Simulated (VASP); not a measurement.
Calculation: r2SCAN meta-GGA, VASP's PBE PAW potentials (set 64) (plane waves; VASP).

Input for VASP

**KPOINTS**
```
Regular mesh
0
G
8 8 8
```

**POSCAR**
```
ZnTe
1
    0.0000000000     2.9956824137     2.9956824137
    2.9956824137     0.0000000000     2.9956824137
    2.9956824137     2.9956824137     0.0000000000
Zn Te
1 1
Direct
  0.0000000000   1.0000000000   0.0000000000
  0.2500000000   0.2500000000   0.2500000000
```

**INCAR**
```
SYSTEM = ZnTe
PREC = Accurate
ENCUT = 520
EDIFF = 1E-7
NELM = 100
ALGO = Normal
LREAL = .FALSE.
LASPH = .TRUE.
ISMEAR = 0
SIGMA = 0.05
METAGGA = R2SCAN
LMIXTAU = .TRUE.
LMAXMIX = 4
LWAVE = .FALSE.
LCHARG = .FALSE.
ISIF = 2
```

POTCAR, in this order: Zn Te (PBE.64 set). Program: vasp_std.

Unless said otherwise, spin-orbit coupling is left out, though it shifts the bands of the heavy elements here.

Predict the energy per atom (σ→0), pressure, band gap (on the k-mesh).

```yaml
energy per atom (σ→0): -17.711 eV/atom
band gap (on the k-mesh): 2.11 eV
pressure: 3.53 GPa
```

**OSZICAR**
```
...
DAV:  12    -0.354209378785E+02    0.87910E-04   -0.19479E-03   779   0.611E-01    0.322E-02
DAV:  13    -0.354218787488E+02   -0.94087E-03   -0.55565E-04   754   0.334E-01    0.113E-02
DAV:  14    -0.354218838884E+02   -0.51396E-05   -0.31064E-05   849   0.731E-02    0.845E-03
DAV:  15    -0.354218950639E+02   -0.11175E-04   -0.52316E-06   774   0.315E-02    0.398E-03
DAV:  16    -0.354218992614E+02   -0.41975E-05   -0.41720E-06   774   0.258E-02    0.143E-03
DAV:  17    -0.354219013681E+02   -0.21067E-05   -0.14089E-06   754   0.159E-02    0.153E-03
DAV:  18    -0.354219013154E+02    0.52640E-07   -0.57033E-08   607   0.413E-03
   1 F= -.35421901E+02 E0= -.35421901E+02  d E =-.741513E-14
```

The compound is ZnTe in the zinc blende structure. This cell is one point of a volume scan, at 0.94 of the reference volume.
